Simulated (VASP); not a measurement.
Li5Os: single point with PBE

The system is Li5Os.

```xyz
6
Lattice="4.7298 0.0000 0.0000 -2.3649 4.0962 0.0000 0.0000 0.0000 4.2528" Properties=species:S:1:pos:R:3 pbc="T T T"
Li   -1.1825    2.0481    2.1264
Li    0.0000    2.7308    0.0000
Li    2.3649    1.3654    0.0000
Li    2.3649    0.0000    2.1264
Li    1.1825    2.0481    2.1264
Os    0.0000    0.0000    0.0000
```

The cell was built by a generator and needn't be a form met in nature.

The cell isn't the ideal one: species swapped into the SrCu5 type (P6/mmm, No. 191).

| Property | Result |
| --- | --- |
| Program | VASP 6.6.1 |
| Task | single point |
| Functional | PBE |
| Potentials or basis | VASP PAW PBE potentials, release 64 (Li_sv, Os) |
| Cutoff | 520 eV |
| k mesh | 9 × 9 × 10 |
| Occupations | gaussian, width 0.1 eV |
| Spin | no spin polarisation |

```json
{"Band gap on the k mesh": "none (metal or under the smearing width)"}
```

Levels at points of the mesh, in eV from the Fermi level:
```csv
k point,band 7,band 8,band 9,band 10,band 11,band 12,band 13,band 14,band 15,band 16
"(0.00, 0.00, 0.00)",-1.33,-1.33,-1.03,-0.22,-0.22,0.33,1.00,1.93,1.93,4.67
"(0.00, 0.00, 0.50)",-2.28,-1.34,-1.34,-0.97,-0.97,0.19,0.75,4.68,4.68,5.77
```

Run time: 63 s on 1 thread of AMD EPYC 9R45 (Zen 5), on a shared host, peak memory 0.22 GiB.

 The run has no spin-orbit coupling, so splittings on Os are missing.
